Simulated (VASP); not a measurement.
# Li (Im-3m) in VASP: further runs, part 2 of 2

VASP 6.6.1. The steps go on from the part before.

**5. Single point, LDA**

INCAR

```
SYSTEM = Li
PREC = Accurate ; ENCUT = 520
EDIFF = 1E-6 ; ISMEAR = 1
SIGMA = 0.6 ; LREAL = .False.
LASPH = .True. ; NELM = 80
ALGO = Normal ; ISIF = 2
LWAVE = .False. ; LCHARG = .False.
GGA = CA ; NBANDS = 8
```

KPOINTS

```
regular mesh
0
Gamma
  13 13 13
  0 0 0
```

POSCAR

```
Li
1.0
   -1.6816320888      1.6816320888      1.6816320888
    1.6816320888     -1.6816320888      1.6816320888
    1.6816320888      1.6816320888     -1.6816320888
Li
1
Direct
    0.0000000000      0.0000000000      0.0000000000
```

Potentials or basis: VASP PAW LDA potentials, release 64 (Li_sv).

Started as:

```bash
$ cat potpaw_LDA.64/Li_sv/POTCAR > POTCAR
$ mpirun -np 1 vasp_std > vasp.out
```

OUTCAR:

```text
SYSTEM = Li
   PREC = Accurate
   ENCUT = 520
   EDIFF = 1E-6
   ISMEAR = 1
   LREAL = .False.
   LASPH = .True.
   NELM = 80
   ISIF = 2
   GGA = CA

 ion  position               nearest neighbor table
   1  0.000  0.000  0.000-

  LATTYP: Found a body centered cubic cell.
 ALAT       =     3.3632641776

  Lattice vectors:

 A1 = (  -1.6816320888,   1.6816320888,   1.6816320888)
 A2 = (   1.6816320888,  -1.6816320888,   1.6816320888)
 A3 = (   1.6816320888,   1.6816320888,  -1.6816320888)

Analysis of symmetry for initial positions (statically):
=====================================================================
 Subroutine PRICEL returns:
 Original cell was already a primitive cell.

 Routine SETGRP: Setting up the symmetry group for a
 body centered cubic supercell.

 Subroutine GETGRP returns: Found 48 space group operations
 (whereof 48 operations were pure point group operations)
 out of a pool of 48 trial point group operations.

The static configuration has the point symmetry O_h .

Analysis of symmetry for dynamics (positions and initial velocities):
=====================================================================
 Subroutine PRICEL returns:
 Original cell was already a primitive cell.

 Routine SETGRP: Setting up the symmetry group for a
 body centered cubic supercell.

 Subroutine GETGRP returns: Found 48 space group operations
 (whereof 48 operations were pure point group operations)
 out of a pool of 48 trial point group operations.

The dynamic configuration has the point symmetry O_h .

 Subroutine INISYM returns: Found 48 space group operations
 (whereof 48 operations are pure point group operations),
 and found     1 'primitive' translations

----------------------------------------------------------------------------------------

                                     Primitive cell

  volume of cell :      19.0219

  direct lattice vectors                    reciprocal lattice vectors
    -1.681632089  1.681632089  1.681632089     0.000000000  0.297330197  0.297330197
     1.681632089 -1.681632089  1.681632089     0.297330197  0.000000000  0.297330197
     1.681632089  1.681632089 -1.681632089     0.297330197  0.297330197  0.000000000

  length of vectors
     2.912672217  2.912672217  2.912672217     0.420488397  0.420488397  0.420488397

  position of ions in fractional coordinates (direct lattice)
     0.000000000  0.000000000  0.000000000

  ion indices of the primitive-cell ions
   primitive index   ion index
                 1           1

----------------------------------------------------------------------------------------

 KPOINTS: regular mesh

Automatic generation of k-mesh.
 Grid dimensions read from file:
 generate k-points for:   13   13   13

 Generating k-lattice:

  Cartesian coordinates                     Fractional coordinates (reciprocal lattice)
     0.000000000  0.022871554  0.022871554     0.076923077  0.000000000  0.000000000
     0.022871554  0.000000000  0.022871554     0.000000000  0.076923077  0.000000000
     0.022871554  0.022871554  0.000000000     0.000000000  0.000000000  0.076923077

  Length of vectors
     0.032345261  0.032345261  0.032345261

  Shift w.r.t. Gamma in fractional coordinates (k-lattice)
     0.000000000  0.000000000  0.000000000

 Subroutine IBZKPT returns following result:
 ===========================================

 Found     84 irreducible k-points:

 Following reciprocal coordinates:
            Coordinates               Weight
  0.000000  0.000000  0.000000      1.000000
  0.076923  0.000000  0.000000     12.000000
  0.153846  0.000000  0.000000     12.000000
  0.230769  0.000000  0.000000     12.000000
  0.307692  0.000000  0.000000     12.000000
  0.384615  0.000000  0.000000     12.000000
[... 16 lines left out ...]
  0.153846  0.076923  0.076923     24.000000
  0.230769  0.076923  0.076923     24.000000
 [... further k-points ...]
   k-points           NKPTS =     84   k-points in BZ     NKDIM =     84   number of bands    NBANDS=      8
   number of dos      NEDOS =    301   number of ions     NIONS =      1
   total plane-waves  NPLWV =  13824
   dimension x,y,z NGX =    24 NGY =   24 NGZ =   24
   dimension x,y,z NGXF=    48 NGYF=   48 NGZF=   48
   ions per type =               1
   NGX,Y,Z   is equivalent  to a cutoff of  13.70, 13.70, 13.70 a.u.
   NGXF,Y,Z  is equivalent  to a cutoff of  27.40, 27.40, 27.40 a.u.
 SYSTEM =  Li
   PREC   = accura    normal or accurate (medium, high low for compatibility)
   ISTART =      0    job   : 0-new  1-cont  2-samecut
   ICHARG =      2    charge: 1-file 2-atom 10-const
   ISPIN  =      1    spin polarized calculation?
   LNONCOLLINEAR =      F non collinear calculations
   LSORBIT =      F    spin-orbit coupling
   LASPH  =      T    aspherical Exc in radial PAW
   ENCUT  =  520.0 eV  38.22 Ry    6.18 a.u.   5.42  5.42  5.42*2*pi/ulx,y,z
   NELM   =     80;   NELMIN=  2; NELMDL= -5     # of ELM steps
   EDIFF  = 0.1E-05   stopping-criterion for ELM
   LREAL  =      F    real-space projection
   EDIFFG = 0.1E-04   stopping-criterion for IOM
   NSW    =      0    number of steps for IOM
   IBRION =     -1    ionic relax: 0-MD 1-quasi-New 2-CG
   NFREE  =      0    steps in history (QN), initial steepest desc. (CG)
   ISIF   =      2    stress and relaxation
   ISYM   =      2    0-nonsym 1-usesym 2-fastsym
   POTIM  = 0.5000    time-step for ionic-motion
   TEBEG  =    0.0;   TEEND  =   0.0 temperature during run
   PSTRESS=    0.0 pullay stress
   NELECT =       3.0000    total number of electrons
   NUPDOWN=      -1.0000    fix difference up-down
   EMIN   =  10.00;   EMAX   =-10.00  energy-range for DOS
   EFERMI =   0.00;   METHOD = LEGACY
   ISMEAR =     1;   SIGMA  =   0.60  broadening in eV -4-tet -1-fermi 0-gaus
   EFERMI_NEDOS =   21; number of points for ismear=-14 and -15
   IALGO  =     38    algorithm
   IMIX   =      4    mixing-type and parameters
     AMIX     =   0.40;   BMIX     =  1.00
     AMIX_MAG =   1.60;   BMIX_MAG =  1.00
  volume/ion in A,a.u.               =      19.02       128.37
  Fermi-wavevector in a.u.,A,eV,Ry     =   0.884500  1.671462 10.644374  0.782339
  Thomas-Fermi vector in A             =   2.005408
   LORBIT       =      0    0 simple, 1 ext, 2 COOP (PROOUT), +10 PAW based schemes
   GGA     = CA    functional components
   LHFCALC =     F    Hartree Fock is set to
   AEXX    =    0.0000 exact exchange contribution
   IVDW    =     0    specifies the selected vdW correction
   LEPSILON=     F    determine dielectric tensor
   LRPA    =     F    only Hartree local field effects (RPA)
 non-spin polarized calculation
 Methfessel and Paxton  Order N= 1 SIGMA  =   0.60
  energy-cutoff  :      520.00
  volume of cell :       19.02
 maximum number of plane-waves:       533
 NGX is ok and might be reduce to    24
   NGX = 11   NGY = 11   NGZ = 11

 number of electron       3.0000006 magnetization

 Free energy of the ion-electron system (eV)
  ---------------------------------------------------
  ext. energy  EPLUGINS =         0.00000000
  ---------------------------------------------------
  free energy    TOTEN  =        -2.04510562 eV

  energy without entropy =       -2.04236023  energy(sigma->0) =       -2.04419049

 E-fermi :   0.8006     XC(G=0):  -7.3063

 val. band max:        0.7016594534   @ k =  -0.3077   0.4615   0.0769
 cond. band min:       0.8091692309   @ k =  -0.3846   0.4615   0.0769
 fundamental gap:      0.1075097774
 Fermi energy:         0.8005829771

 k-point     1 :       0.0000    0.0000    0.0000
  band No.  band energies     occupation
      1     -44.7422      2.00000
      2      -2.7877      2.00000
      3      15.7935      0.00000
      4      15.7935      0.00000
      5      15.7935      0.00000
      6      20.9538      0.00000
      7      20.9538      0.00000
      8      20.9538      0.00000
[... 243 lines left out ...]
 k-point    24 :       0.2308    0.0769    0.0769
  band No.  band energies     occupation
      1     -44.7220      2.00000
      2      -0.7659      2.00139
      3       8.1188     -0.00000
      4      11.1446     -0.00000
      5      11.6706     -0.00000
      6      18.7349      0.00000
      7      19.4208      0.00000
      8      22.6142      0.00000

 [... further k-points ...]
[... 5 lines left out ...]
  --------------------------------------------------------------------------------------
  -------------------------------------------------------------------------------------
  Total       -0.0163449     -0.0163449     -0.0163449     -0.0000000     -0.0000000      0.0000000
  in kB       -1.3767006     -1.3767006     -1.3767006     -0.0000000     -0.0000000      0.0000000
  external PRESSURE =      -1.3767006 kB  Pullay stress =       0.0000000 kB

 VOLUME and BASIS-vectors are now :
 -----------------------------------------------------------------------------
  energy-cutoff  :      520.00
  volume of cell :       19.02
      direct lattice vectors                 reciprocal lattice vectors
    -1.681632089  1.681632089  1.681632089     0.000000000  0.297330197  0.297330197
     1.681632089 -1.681632089  1.681632089     0.297330197  0.000000000  0.297330197
     1.681632089  1.681632089 -1.681632089     0.297330197  0.297330197  0.000000000

 POSITION                                       TOTAL-FORCE (eV/Angst)
 -----------------------------------------------------------------------------------
      0.00000      0.00000      0.00000        -0.000000      0.000000     -0.000000
 -----------------------------------------------------------------------------------
    total drift:                                0.000000      0.000000     -0.000000

  FREE ENERGIE OF THE ION-ELECTRON SYSTEM (eV)
  ---------------------------------------------------
  free  energy   TOTEN  =        -2.0451056200 eV

  energy  without entropy=       -2.0423602269  energy(sigma->0) =       -2.04419049
```

OSZICAR:

```text
N       E                     dE             d eps       ncg     rms          rms(c)
DAV:   1    -0.164283713332E+00   -0.16428E+00   -0.73904E+02  1344   0.257E+02
DAV:   2    -0.201871511456E+01   -0.18544E+01   -0.17972E+01  1984   0.354E+01
DAV:   3    -0.204610791565E+01   -0.27393E-01   -0.27374E-01  1464   0.324E+00
DAV:   4    -0.204634318942E+01   -0.23527E-03   -0.23527E-03  2072   0.290E-01
DAV:   5    -0.204634405894E+01   -0.86952E-06   -0.86946E-06  1552   0.124E-02    0.196E-01
DAV:   6    -0.204549253502E+01    0.85152E-03   -0.42842E-04  2128   0.816E-02    0.113E-01
DAV:   7    -0.204510362538E+01    0.38891E-03   -0.96539E-04  2120   0.124E-01    0.318E-02
DAV:   8    -0.204510537398E+01   -0.17486E-05   -0.15342E-05  1504   0.344E-02    0.138E-03
DAV:   9    -0.204510562002E+01   -0.24604E-06   -0.82655E-07  1288   0.747E-03
   1 F= -.20451056E+01 E0= -.20441905E+01  d E =-.274539E-02
```

stdout:

```text
POSCAR found type information on POSCAR Li
 POSCAR found :  1 types and       1 ions
 scaLAPACK will be used
 LDA part: xc-table for (Slater(with rela. corr.)+CA(PZ))
 , standard interpolation
 POSCAR, INCAR and KPOINTS ok, starting setup
 FFT: planning ... GRIDC
 FFT: planning ... GRID_SOFT
 FFT: planning ... GRID
 WAVECAR not read
 entering main loop
```

Run time: 6.8 s. Hardware: 1 thread of Intel Xeon Platinum 8259CL at 2.50GHz (Skylake/Cascade Lake), shared host; peak memory 0.12 GiB.

What came out:

```yaml
Free_energy: -2.0451 eV
Band_gap_on_the_k_mesh: none (metal or under the smearing width)
```

Caveat: the cutoff is under 1.25 times the usual one of these potentials, so pressure, stress and relaxed cells hold a basis-set (Pulay) error.

**6. The runs side by side**

```csv
smearing,gap on the mesh (eV)
methfessel-paxton 0.1 eV,none
methfessel-paxton 0.2 eV,none
methfessel-paxton 0.3 eV,none
methfessel-paxton 0.6 eV,none
```

Alike in all rows: task single point; level LDA; potentials or basis VASP PAW LDA potentials, release 64 (Li_sv); no spin polarisation; cell as given; k mesh 13 × 13 × 13; cutoff (eV) 520.

Every run on the cell as given and a fine mesh finds a metal.

Caveats: the cutoff is under 1.25 times the usual one of these potentials, so pressure, stress and relaxed cells hold a basis-set (Pulay) error.

Total energies depend on the potentials used, so only differences within one code and one set of settings carry meaning.
